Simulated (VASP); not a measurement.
# PmTe with PBEsol: from relaxation to properties, part 2 of 5

Aim: relax PmTe, then compute properties on the relaxed cell. The cell is invented: it takes the structure of a Materials Project entry for PmS (space group 225 there), with some of its atoms replaced by other elements, volume scaled by an estimate. It may not be a known or stable phase.

VASP 6.6.1, plane waves and PAW; the level of theory is named at each step.

Still holding for the runs below: The cell holds one magnetic atom, so no antiferromagnetic order fits into it. The k-mesh is coarse for a metal. Without U or exact exchange f electrons of an open shell on Pm come out too delocalised, which can shrink the cell and pin f bands at the Fermi level.

So far, moment of the cell, from the last line of the log (μB): step 2 (full relaxation (PBEsol)) 4.86. The relaxed cell has a = 6.313 Å (conventional setting).

### 3. Second relaxation

Level of this step: PBEsol, spin-polarised from a ferromagnetic start (one magnetic atom a cell); plane waves and PAW (Pm, Te); invented cell (VASP).

A relaxation keeps the plane waves of the cell it began with, so it is repeated from the new cell, on a basis made for it. The mesh changes with the cell too.

INCAR reads:

```
SYSTEM = PmTe
PREC = Accurate
ENCUT = 450
EDIFF = 1E-06
NELM = 100
ISMEAR = 0
SIGMA = 0.05
LREAL = .FALSE.
ALGO = Normal
GGA = PS
ISPIN = 2
MAGMOM = 4 0
LMAXMIX = 6
LORBIT = 11
LWAVE = .FALSE.
LCHARG = .FALSE.
IBRION = 2
NSW = 60
ISIF = 3
EDIFFG = -0.01
```

POSCAR reads:

```
PmTe
1.0
    0.0000000000      3.1564414157      3.1564414157
    3.1564414157      0.0000000000      3.1564414157
    3.1564414157      3.1564414157      0.0000000000
Pm Te
1 1
Direct
    0.0000000000      0.0000000000      0.0000000000
    0.5000000000      0.5000000000      0.5000000000
```

KPOINTS reads:

```
Automatic mesh
0
Gamma
7 7 7
0 0 0
```

PAW data sets: Pm and Te (PBE family, release 64).

On the command line:

```bash
$ mpirun -np 1 vasp_std
```

Output:

```text
[banner, memory and clock lines left out]
running    1 mpi-ranks, on    1 nodes
 distrk:  each k-point on    1 cores,    1 groups
 distr:  one band on    1 cores,    1 groups

 POSCAR found type information on POSCAR PmTe
 POSCAR found :  2 types and       2 ions
 [... a notice as in an earlier step ...]

 LDA part: xc-table for (Slater+PW92), standard interpolation
 POSCAR, INCAR and KPOINTS ok, starting setup
 FFT: planning ... GRIDC
 FFT: planning ... GRID_SOFT
 FFT: planning ... GRID
 WAVECAR not read
 entering main loop
       N       E                     dE             d eps       ncg     rms          rms(c)
DAV:   1     0.156736977777E+03    0.15674E+03   -0.77741E+03  1280   0.152E+03
DAV:   2     0.551371355409E+01   -0.15122E+03   -0.14333E+03  1640   0.251E+02
DAV:   3    -0.125307653026E+02   -0.18044E+02   -0.17847E+02  1976   0.113E+02
DAV:   4    -0.132549113733E+02   -0.72415E+00   -0.72146E+00  1960   0.207E+01
DAV:   5    -0.132989821367E+02   -0.44071E-01   -0.44017E-01  1920   0.438E+00    0.288E+01
DAV:   6    -0.157795165759E+02   -0.24805E+01   -0.89401E+00  1776   0.328E+01    0.155E+01
DAV:   7    -0.151178079790E+02    0.66171E+00   -0.11427E+01  2096   0.371E+01    0.152E+01
DAV:   8    -0.147658386535E+02    0.35197E+00   -0.44582E+00  2048   0.171E+01    0.761E+00
DAV:   9    -0.147918537793E+02   -0.26015E-01   -0.84805E-01  2104   0.787E+00    0.332E+00
DAV:  10    -0.147309154610E+02    0.60938E-01   -0.17846E-01  1960   0.344E+00    0.101E+00
DAV:  11    -0.147326034500E+02   -0.16880E-02   -0.77490E-02  2200   0.186E+00    0.809E-01
DAV:  12    -0.147419946156E+02   -0.93912E-02   -0.19494E-02  2040   0.111E+00    0.484E-01
DAV:  13    -0.147396307870E+02    0.23638E-02   -0.21442E-03  2040   0.303E-01    0.292E-01
DAV:  14    -0.147396055612E+02    0.25226E-04   -0.89291E-04  1984   0.255E-01    0.112E-01
DAV:  15    -0.147395866368E+02    0.18924E-04   -0.20738E-04  2200   0.136E-01    0.465E-02
DAV:  16    -0.147395825995E+02    0.40373E-05   -0.31822E-05  1984   0.448E-02    0.249E-02
DAV:  17    -0.147395788294E+02    0.37701E-05   -0.11885E-05  1688   0.314E-02    0.735E-03
DAV:  18    -0.147395783821E+02    0.44727E-06   -0.18948E-06  1048   0.139E-02
   1 F= -.14739578E+02 E0= -.14731139E+02  d E =-.147396E+02  mag=     4.8569
 curvature:   0.00 expect dE= 0.000E+00 dE for cont linesearch  0.000E+00
 trial: gam= 0.00000 g(F)=  0.751E-60 g(S)=  0.266E-05 ort = 0.000E+00 (trialstep = 0.100E+01)
 search vector abs. value=  0.266E-05
 reached required accuracy - stopping structural energy minimisation
```

The job ended after 52 s (1 MPI rank of Intel Xeon Platinum 8488C (Sapphire Rapids), shared host; peak memory 0.22 GiB).

From OUTCAR (step 3):

```text
  LATTYP: Found a face centered cubic cell.
 ALAT       =     6.3128828314

The static configuration has the point symmetry O_h .

 Found     20 irreducible k-points:

   k-points           NKPTS =     20   k-points in BZ     NKDIM =     20   number of bands    NBANDS=     16

   dimension x,y,z NGX =    32 NGY =   32 NGZ =   32
   dimension x,y,z NGXF=    64 NGYF=   64 NGZF=   64

   ENCUT  =  450.0 eV  33.07 Ry    5.75 a.u.   7.72  7.72  7.72*2*pi/ulx,y,z

   NELECT =      21.0000    total number of electrons

 E-fermi :   6.9553

 spin component 1
 k-point     1 :       0.0000    0.0000    0.0000
  band No.  band energies     occupation
    ...
      8       5.0159      1.00000
      9       6.7823      1.00000
     10       6.7823      1.00000
     11       6.7824      1.00000
     12       6.9077      0.91086
     13       7.4678      0.00000
     14       7.5126      0.00000
     15       7.5128      0.00000
     16       7.5128      0.00000

 k-point     2 :       0.1429    0.0000    0.0000
  band No.  band energies     occupation
    ...
      8       4.6298      1.00000
      9       6.7343      1.00000
     10       6.7343      1.00000
     11       6.7833      1.00000
     12       6.8265      0.99986
     13       7.0883      0.00008
     14       7.1335      0.00000
     15       7.1335      0.00000
     16       7.8566      0.00000

 k-point     3 :       0.2857    0.0000    0.0000
  band No.  band energies     occupation
    ...
      8       3.9880      1.00000
      9       6.6797      1.00000
     10       6.6797      1.00000
     11       6.7618      1.00000
     12       6.7861      1.00000
     13       6.9905      0.15996
     14       6.9905      0.15993
     15       7.0503      0.00360
     16       8.3331      0.00000

 k-point     4 :       0.4286    0.0000    0.0000
  band No.  band energies     occupation
    ...
     10       6.6559      1.00000
     11       6.7853      1.00000
     12       6.7881      1.00000
     13       6.9511      0.54772
     14       6.9511      0.54766
     15       7.0606      0.00145
     16       9.1103      0.00000

  Total       -0.0060596     -0.0060596     -0.0060596      0.0000000     -0.0000000      0.0000000
  in kB       -0.1543588     -0.1543588     -0.1543588      0.0000000     -0.0000000      0.0000000
  external PRESSURE =      -0.1543588 kB  Pullay stress =       0.0000000 kB

  energy-cutoff  :      450.00
  volume of cell :       62.90
      direct lattice vectors                 reciprocal lattice vectors
     0.000000000  3.156441416  3.156441416    -0.158406235  0.158406235  0.158406235
     3.156441416  0.000000000  3.156441416     0.158406235 -0.158406235  0.158406235
     3.156441416  3.156441416  0.000000000     0.158406235  0.158406235 -0.158406235

 POSITION                                       TOTAL-FORCE (eV/Angst)
 -----------------------------------------------------------------------------------
      0.00000      0.00000      0.00000         0.000000     -0.000000     -0.000000
      3.15644      3.15644      3.15644        -0.000000      0.000000      0.000000
 -----------------------------------------------------------------------------------
    total drift:                                0.000000     -0.000000     -0.000000

  FREE ENERGIE OF THE ION-ELECTRON SYSTEM (eV)
  ---------------------------------------------------
  free  energy   TOTEN  =       -14.7395783821 eV

  energy  without entropy=      -14.7226996251  energy(sigma->0) =      -14.73113900

 total charge
# of ion       s       p       d       f       tot
--------------------------------------------------
    1        1.994   5.547   0.396   4.485  12.422
    2        1.342   2.140   0.027   0.000   3.508
--------------------------------------------------
tot          3.335   7.687   0.423   4.485  15.930

 magnetization (x)
# of ion       s       p       d       f       tot
--------------------------------------------------
    1       -0.014   0.003   0.084   4.442   4.514
    2       -0.008  -0.062   0.013   0.000  -0.056
--------------------------------------------------
tot         -0.022  -0.059   0.097   4.442   4.458

[... 2 parts as in an earlier step ...]

[... 11 further parts left out ...]
```

CONTCAR:

```
PmTe
   1.00000000000000
     0.0000000000000000    3.1564414156999998    3.1564414156999998
     3.1564414156999998    0.0000000000000000    3.1564414156999998
     3.1564414156999998    3.1564414156999998    0.0000000000000000
  Pm              Te
     1     1
Direct
     0.0000000000000000    0.0000000000000000    0.0000000000000000
     0.5000000000000000    0.5000000000000000    0.5000000000000000
```

Little changed from the start: no atom moved by 0.005 Å and no cell edge by 0.1 %.

Numbers from this step:

- irreducible k-points: 20
- free energy (TOTEN): -14.74 eV
- energy at zero smearing: -14.73 eV
- Fermi energy: 6.955 eV
- pressure: -0.01544 GPa
- SCF cycles over all ionic steps: 18

It ends with forces that vanish by symmetry and a pressure of -0.02 GPa. The volume moved by under 0.01 %: the run met its threshold at the first step.

### 4. Single point with fields (PBEsol)

A single point on the relaxed cell gives a clean self-consistent state, with density, ELF and potential written out.

Changes to INCAR since step 3:

```diff
@@ -15,6 +15,5 @@
 LWAVE = .FALSE.
-LCHARG = .FALSE.
-IBRION = 2
-NSW = 60
-ISIF = 3
-EDIFFG = -0.01
+LCHARG = .TRUE.
+ISIF = 2
+LELF = .TRUE.
+LVHAR = .TRUE.
```

POSCAR is that of step 3.

KPOINTS is that of step 3.

On the command line:

```bash
$ mpirun -np 1 vasp_std
```

Output:

```text
[... set-up lines as in an earlier step ...]
 entering main loop
       N       E                     dE             d eps       ncg     rms          rms(c)
[... 18 cycles as in an earlier step ...]
   1 F= -.14739578E+02 E0= -.14731139E+02  d E =-.168788E-01  mag=     4.8569
```

Elapsed: 62 s, on 1 MPI rank; peak memory 0.22 GiB.

OUTCAR, selected parts (step 4):

```text
The static configuration has the point symmetry O_h .

 Found     20 irreducible k-points:

   NELECT =      21.0000    total number of electrons

 E-fermi :   6.9553

[... 27 parts as in an earlier step ...]
```

With spin, VASP writes an ELF for each channel.

Numbers from this step:

```
SCF cycles : 18
```

Valence electrons inside each PAW sphere by angular momentum. Sphere charges, by row:

```csv
atom,s (e),p (e),d (e),f (e),tot (e)
Pm1,1.994,5.547,0.396,4.485,12.42
Te2,1.342,2.14,0.027,0,3.508
```

Spin density in the ac plane of the conventional cell at fractional y = 0.000, with atoms of Pm and Te within 0.2 Å of it.

Values in e/Å³, 10 rows by 16 columns, each cell a mean:
```
3.5 1.5 0.2 0.0 0.0 0.0 0.0 0.0 0.0 0.0 0.0 0.0 0.0 0.1 0.7 2.8
0.1 0.1 0.0 0.0 0.0 0.0 0.0 0.0 0.0 0.0 0.0 0.0 0.0 0.0 0.1 0.1
0.0 0.0 0.0 0.0 0.0 0.0 0.0 0.0 0.0 0.0 0.0 0.0 0.0 0.0 0.0 0.0
0.0 0.0 0.0 0.0 0.0 0.0 0.1 0.4 0.4 0.2 0.1 0.0 0.0 0.0 0.0 0.0
0.0 0.0 0.0 0.0 0.0 0.1 0.9 3.9 5.0 2.0 0.2 0.0 0.0 0.0 0.0 0.0
0.0 0.0 0.0 0.0 0.0 0.1 0.7 2.8 3.5 1.5 0.2 0.0 0.0 0.0 0.0 0.0
0.0 0.0 0.0 0.0 0.0 0.0 0.1 0.1 0.1 0.1 0.0 0.0 0.0 0.0 0.0 0.0
0.0 0.0 0.0 0.0 0.0 0.0 0.0 0.0 0.0 0.0 0.0 0.0 0.0 0.0 0.0 0.0
0.4 0.2 0.1 0.0 0.0 0.0 0.0 0.0 0.0 0.0 0.0 0.0 0.0 0.0 0.1 0.4
5.0 2.0 0.2 0.0 0.0 0.0 0.0 0.0 0.0 0.0 0.0 0.0 0.0 0.1 0.9 3.9
```
Columns run along a (6.3 Å), rows up along c (6.3 Å), edges of the conventional cell, whose origin can differ from the input's. Atoms in or near the plane, at fractional coordinates: Pm at (0.00, 0.00), Pm at (0.50, 0.50), Te at (0.50, 0.00), Te at (0.00, 0.50).

ELF of down spins in the ac plane of the conventional cell at fractional y = 0.000, with atoms of Pm and Te within 0.2 Å of it. It is the smooth field of the valence electrons, not physical close to the nuclei.

Ten even steps from '0' (0.07) to '9' (0.87), each cell a mean:
```
699427996689942797
997227999899841599
762015899999730157
210003577776410012
444200122221001344
998620024431004789
999840279985116999
789941699898327998
579942796389427986
689942797699427996
899841599997227999
999730157762015899
776410012210003577
221001344444200122
431004789998620024
985116999999840279
898327998789941699
389427986579942796
```
Columns run along a (6.3 Å), rows up along c (6.3 Å), edges of the conventional cell, whose origin can differ from the input's. Atoms in or near the plane, at fractional coordinates: Pm at (0.00, 0.00), Pm at (0.50, 0.50), Te at (0.50, 0.00), Te at (0.00, 0.50).

ELF of up spins in the ac plane of the conventional cell at fractional y = 0.000, with atoms of Pm and Te within 0.2 Å of it. It is the smooth field of the valence electrons, not physical close to the nuclei.

Values, 10 rows by 16 columns, each cell a mean:
```
0.68 0.77 0.55 0.19 0.43 0.79 0.81 0.71 0.67 0.78 0.83 0.63 0.22 0.36 0.72 0.72
0.44 0.40 0.22 0.12 0.31 0.62 0.75 0.79 0.80 0.78 0.70 0.45 0.16 0.15 0.34 0.43
0.43 0.40 0.34 0.23 0.17 0.20 0.25 0.29 0.30 0.27 0.22 0.17 0.19 0.29 0.38 0.43
0.82 0.82 0.76 0.52 0.18 0.20 0.48 0.58 0.58 0.55 0.33 0.13 0.35 0.70 0.81 0.82
0.59 0.75 0.83 0.65 0.23 0.39 0.73 0.69 0.58 0.76 0.56 0.21 0.45 0.81 0.81 0.65
0.67 0.78 0.83 0.63 0.22 0.36 0.72 0.72 0.68 0.77 0.55 0.19 0.43 0.79 0.81 0.71
0.80 0.78 0.70 0.45 0.16 0.15 0.34 0.43 0.44 0.40 0.22 0.12 0.31 0.62 0.75 0.79
0.30 0.27 0.22 0.17 0.19 0.29 0.38 0.43 0.43 0.40 0.34 0.23 0.17 0.20 0.25 0.29
0.58 0.55 0.33 0.13 0.35 0.70 0.81 0.82 0.82 0.82 0.76 0.52 0.18 0.20 0.48 0.58
0.58 0.76 0.56 0.21 0.45 0.81 0.81 0.65 0.59 0.75 0.83 0.65 0.23 0.39 0.73 0.69
```
Columns run along a (6.3 Å), rows up along c (6.3 Å), edges of the conventional cell, whose origin can differ from the input's. Atoms in or near the plane, at fractional coordinates: Pm at (0.00, 0.00), Pm at (0.50, 0.50), Te at (0.50, 0.00), Te at (0.00, 0.50).

In this run the pressure is -0.02 GPa, small enough to go on; single stress components reach 0.02 GPa.

(Continued in part 3 of 5.)

[Lines on the potential files, build, host, timing and source positions are cut from VASP's logs without a mark.]

[Logs are printed without paths, hosts, clocks, repeated set-up lines and the standing remarks that a program may print on its own settings, such as how far it seeks lower states.]

[Hosts, paths, dates, database ids (printed as entryN), source tags and the programs' standing remarks are cut or masked in the printed files.]

[A measured line is paired with the nearest computed mode of its activity, which favours agreement.]

[In band tables of VASP the shares of atoms and orbitals are scaled to a sum of 1 inside the atoms' spheres.]
